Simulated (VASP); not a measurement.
An input for the unnamed code (written as the equivalent of a VASP run, and not itself run):

Unnamed-code input:
```yaml
crystal:
  lattice:
    - [3.0673508, -2.4247767, 0.0000000]
    - [3.0673508, 2.4247767, 0.0000000]
    - [0.0000000, 0.0000000, 4.9137319]
  atoms:
    - { symbol: H, position: [0.9530677, 0.0469323, 0.1873072] }
    - { symbol: H, position: [0.0469323, 0.9530677, 0.6873072] }
    - { symbol: Cl, position: [0.7684209, 0.2315791, 0.9826928] }
    - { symbol: Cl, position: [0.2315791, 0.7684209, 0.4826928] }
kpoints:
  mp_grid: { grid: [5, 5, 4] }
hamiltonian:
  xc: r2scan
  pseudopotentials: { kind: paw }
scf:
  occupations: { method: gaussian, width: 0.05 }
  max_iter: 100
relax:
  max_steps: 60
  f_tol: 0.02
  cell: {}
output: { forces: true, stress: true, eigenvalues: true }
```

Q: Write the VASP files for the same calculation (r2SCAN).

A: This is not unique; one that fits is 
### KPOINTS
```
Automatic mesh
0
Gamma
5 5 4
0 0 0
```

**POSCAR**
```
HCl
1
    3.0673507930    -2.4247766588     0.0000000000
    3.0673507930     2.4247766588     0.0000000000
    0.0000000000     0.0000000000     4.9137319491
H Cl
2 2
Direct
  0.9530676945   0.0469323055   0.1873072153
  0.0469323055   0.9530676945   0.6873072153
  0.7684209357   0.2315790643   0.9826927847
  0.2315790643   0.7684209357   0.4826927847
```

INCAR:
```
SYSTEM = HCl
PREC = Accurate; ENCUT = 400; LREAL = .FALSE.
LASPH = .TRUE.
EDIFF = 1E-6; NELM = 100; ALGO = Normal
LMIXTAU = .TRUE.
ISMEAR = 0; SIGMA = 0.05
METAGGA = R2SCAN
IBRION = 2; NSW = 60; ISIF = 3
EDIFFG = -0.02
LWAVE = .FALSE.; LCHARG = .FALSE.
```

POTCAR, in this order: H Cl (PBE.64 set). Program: vasp_std.

The two are equivalent in intent, not identical: each code has its own PAW files, so the cut-off isn't converted (ENCUT is set for VASP's; basis.ecutwfc is left out, and the unnamed code then takes the one that its files recommend); the unnamed code stops its SCF on the density residual and VASP on the energy change (EDIFF).

The structure comes from a measured HCl entry (Cmc2_1) of the Crystallography Open Database, whose conditions weren't checked. This run relaxes it. Symmetry was kept, so distortions that lower it aren't found. The start is the result of an earlier pass.
